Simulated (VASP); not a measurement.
VASP runs on BP (zinc blende) share one base input (PBE GGA, plane waves, VASP's PBE PAW potentials (set 64)) and change the settings named in each case.

### POSCAR
```
BP
1.0
  0.0000000000   2.2700000000   2.2700000000
  2.2700000000   0.0000000000   2.2700000000
  2.2700000000   2.2700000000   0.0000000000
B P
1 1
Cart
  0.0000000000   0.0000000000   0.0000000000
  1.1350000000   1.1350000000   1.1350000000
```

**INCAR**
```
SYSTEM = BP
PREC = Accurate; ENCUT = 520; LREAL = F
LASPH = T
EDIFF = 1E-6; NELM = 100; ALGO = Normal
ISMEAR = 0; SIGMA = 0.05
GGA = PE
ISIF = 2
LWAVE = F; LCHARG = F
```

KPOINTS:
```
Regular mesh
0
G
9 9 9
0 0 0
```

POTCAR, in this order: B P (PBE.64 set). Program: vasp_std.

```
change        E(σ→0) (eV/atom)  pressure (GPa)  electronic steps
------------  ----------------  --------------  ----------------
base run               -6.4651            0.68                12
EDIFF = 1E-2           -6.4648            0.57                 8
EDIFF = 1E-3         (withheld)            0.47        (withheld)
EDIFF = 1E-4           -6.4651            0.72                11
EDIFF = 1E-5           -6.4651            0.68                12
EDIFF = 1E-8           -6.4651            0.69                16
```

Q: What belongs in the gaps?

A: 
- EDIFF = 1E-3, E(σ→0) (eV/atom): -6.4650
- EDIFF = 1E-3, electronic steps: 9

The compound is BP in the zinc blende structure. The cell was not relaxed at this level.
